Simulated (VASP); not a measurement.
A 63-atom supercell of MgO (rock salt) holds O vacancy in charge state +2. It is relaxed twice with PBE, with the total moment held at 0 and at 2 μB. The energies compared are single-point ones at these fixed PBE geometries, computed with HSE06 screened hybrid, VASP's PBE PAW potentials (set 64) (plane waves; VASP 6.6.1). Run with PREC = Normal, LREAL = Auto, ISYM = 0, NELECT = 248.0, EDIFF = 1E-5, 400 eV cut-off, 1×1×1 Γ-centred mesh, Gaussian smearing of 0.050 eV, potentials Mg O.

The cell is charged, with a uniform compensating background. The supercell is sampled at Γ alone, which is coarse: total energies, pressure and levels can be off, energies of defects by several tenths of an eV.

Task: Which spin state lies lower, and by how much?

Result: The state with 0 μB lies lower, by 2.80 eV.

The cell is a supercell with a defect, built from MgO (rock salt). The cell's shape and the atoms' positions come from PBE relaxations.
